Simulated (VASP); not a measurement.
Computed with PBE GGA, VASP's PBE PAW potentials (set 64) (plane waves; VASP).

Input for VASP

File POSCAR:
```
BP
1
    0.0000000000     2.2027969828     2.2027969828
    2.2027969828     0.0000000000     2.2027969828
    2.2027969828     2.2027969828     0.0000000000
B P
1 1
Direct
  0.0000000000   0.0000000000   0.0000000000
  0.2500000000   0.2500000000   0.2500000000
```

### INCAR
```
! general
SYSTEM = BP
PREC   = Accurate
ENCUT  = 520
LREAL  = .FALSE.
LASPH  = .TRUE.

! electronic loop
EDIFF  = 1E-6
NELM   = 100
ALGO   = Normal

! smearing
ISMEAR = 0
SIGMA  = 0.05

! functional
GGA    = PE

! output
LWAVE  = .TRUE.
LCHARG = .FALSE.
```

KPOINTS:
```
kpoints
0
gamma
  8 8 8
0 0 0
```

POTCAR, in this order: B P (PBE.64 set). Program: vasp_std.

Output of the run:

### OUTCAR
```
 ion  position               nearest neighbor table
   1  0.000  0.000  0.000-   2 1.91   2 1.91   2 1.91   2 1.91
   2  0.250  0.250  0.250-   1 1.91   1 1.91   1 1.91   1 1.91
  LATTYP: Found a face centered cubic cell.
 ALAT       =     4.4055939656
 Subroutine PRICEL returns:
 Original cell was already a primitive cell.
 Subroutine GETGRP returns: Found 24 space group operations
The static configuration has the point symmetry T_d .
The dynamic configuration has the point symmetry T_d .
 Subroutine INISYM returns: Found 24 space group operations
 Subroutine IBZKPT returns following result:
 Found     29 irreducible k-points:

 Following reciprocal coordinates:
            Coordinates               Weight
  0.000000  0.000000  0.000000      1.000000
  0.125000  0.000000  0.000000      8.000000
  0.250000  0.000000  0.000000      8.000000
  0.375000  0.000000  0.000000      8.000000
  0.500000  0.000000  0.000000      4.000000
  0.125000  0.125000  0.000000      6.000000
  0.250000  0.125000  0.000000     24.000000
  0.375000  0.125000  0.000000     24.000000
  0.500000  0.125000  0.000000     24.000000
...
```

File OSZICAR:
```
       N       E                     dE             d eps       ncg     rms          rms(c)
DAV:   1     0.945986673232E+01    0.94599E+01   -0.43276E+03   464   0.922E+02
DAV:   2    -0.135288111027E+02   -0.22989E+02   -0.22159E+02   752   0.114E+02
DAV:   3    -0.137282952324E+02   -0.19948E+00   -0.19948E+00   520   0.143E+01
DAV:   4    -0.137287214036E+02   -0.42617E-03   -0.42617E-03   760   0.647E-01
DAV:   5    -0.137287215207E+02   -0.11714E-06   -0.11714E-06   552   0.112E-02    0.819E+00
DAV:   6    -0.129461822715E+02    0.78254E+00   -0.19535E+00   536   0.804E+00    0.443E+00
DAV:   7    -0.128244922351E+02    0.12169E+00   -0.36652E-01   704   0.372E+00    0.142E+00
DAV:   8    -0.128155601100E+02    0.89321E-02   -0.30818E-02   488   0.125E+00    0.250E-01
DAV:   9    -0.128158602703E+02   -0.30016E-03   -0.47024E-04   672   0.211E-01    0.153E-01
DAV:  10    -0.128160441394E+02   -0.18387E-03   -0.26270E-04   504   0.131E-01    0.272E-02
DAV:  11    -0.128160537216E+02   -0.95822E-05   -0.11582E-05   688   0.303E-02    0.362E-02
DAV:  12    -0.128160544619E+02   -0.74023E-06   -0.29275E-06   496   0.117E-02
   1 F= -.12816054E+02 E0= -.12816054E+02  d E =-.119947E-17
```

File OUTCAR:
```
------------------------ aborting loop because EDIFF is reached ----------------------------------------
  FORCE on cell =-STRESS in cart. coord.  units (eV):
  Direction    XX          YY          ZZ          XY          YZ          ZX
  --------------------------------------------------------------------------------------
  Total        2.4372763      2.4372763      2.4372763     -0.0000000      0.0000000     -0.0000000
  in kB      182.6677754    182.6677754    182.6677754     -0.0000000      0.0000000     -0.0000000
  external PRESSURE =     182.6677754 kB  Pullay stress =       0.0000000 kB
  volume of cell :       21.38
      direct lattice vectors                 reciprocal lattice vectors
     0.000000000  2.202796983  2.202796983    -0.226984150  0.226984150  0.226984150
     2.202796983  0.000000000  2.202796983     0.226984150 -0.226984150  0.226984150
     2.202796983  2.202796983  0.000000000     0.226984150  0.226984150 -0.226984150
  FREE ENERGIE OF THE ION-ELECTRON SYSTEM (eV)
  ---------------------------------------------------
  free  energy   TOTEN  =       -12.8160544619 eV

  energy  without entropy=      -12.8160544619  energy(sigma->0) =      -12.81605446
```
(Selected blocks of OUTCAR.)

File OUTCAR:
```
 val. band max:        8.5161537409   @ k =   0.0000   0.0000   0.0000

 cond. band min:       9.6623528698   @ k =   0.5000   0.5000   0.0000


 Fermi energy:         8.8014466559

 k-point     1 :       0.0000    0.0000    0.0000
  band No.  band energies     occupation
      1      -7.7583      2.00000
      2       8.5162      2.00000
      3       8.5162      2.00000
      4       8.5162      2.00000
      5      12.0647      0.00000
      6      12.0647      0.00000
      7      12.0647      0.00000
      8      17.2777      0.00000

 k-point     2 :       0.1250    0.0000    0.0000
  band No.  band energies     occupation
      1      -7.4562      2.00000
      2       6.5653      2.00000
      3       8.0563      2.00000
      4       8.0563      2.00000
      5      12.7010      0.00000
      6      12.7010      0.00000
      7      12.7226      0.00000
      8      17.9070      0.00000

 k-point     3 :       0.2500    0.0000    0.0000
  band No.  band energies     occupation
      1      -6.5665      2.00000
      2       3.3926      2.00000
      3       7.3256      2.00000
      4       7.3256      2.00000
      5      12.9590      0.00000
      6      13.4745      0.00000
      7      13.4745      0.00000
      8      18.9229      0.00000

 k-point     4 :       0.3750    0.0000    0.0000
  band No.  band energies     occupation
      1      -5.1854      2.00000
      2       0.4641      2.00000
      3       6.8246      2.00000
      4       6.8246      2.00000
      5      12.8877      0.00000
      6      13.4357      0.00000
      7      13.4357      0.00000
      8      19.0726      0.00000

 k-point     5 :       0.5000    0.0000    0.0000
  band No.  band energies     occupation
      1      -4.0828      2.00000
      2      -1.1738      2.00000
      3       6.6541      2.00000
      4       6.6541      2.00000
      5      12.8420      0.00000
      6      13.2855      0.00000
      7      13.2855      0.00000
...
```

The compound is BP in the zinc blende structure. The cell (a = 4.406 Å) is compressed, not at its PBE equilibrium: the pressure is 18.3 GPa, and the energy and band edges are those of BP under that pressure.
